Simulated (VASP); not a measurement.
These are PBEsol GGA, VASP's PBE PAW potentials (set 64) (plane waves; VASP 6.6.1) values and carry that method's errors. For the first row: Run with 400 eV cut-off, 12×12×12 Γ-centred mesh, tetrahedra with Blöchl corrections, potentials Y_sv Si.

| system | energy (eV/atom) |
|---|---|
| YSi (hypothetical CsCl-type cell, space group Pm-3m, relaxed with its symmetry kept; elastically unstable, not the structure of real YSi) | -6.7752 |
| Y (hcp) | -6.8193 |
| Si (diamond) | -5.7459 |

The references are the elements' solids at the same level; no temperature or zero-point terms are added.

Question: What is the formation energy per atom of YSi in this hypothetical CsCl-type structure?

Answer: The references average (1×(-6.8193) + 1×(-5.7459))/2 = -6.2826 eV, so the formation energy is -6.7752 − (-6.2826) = -0.493 eV/atom.
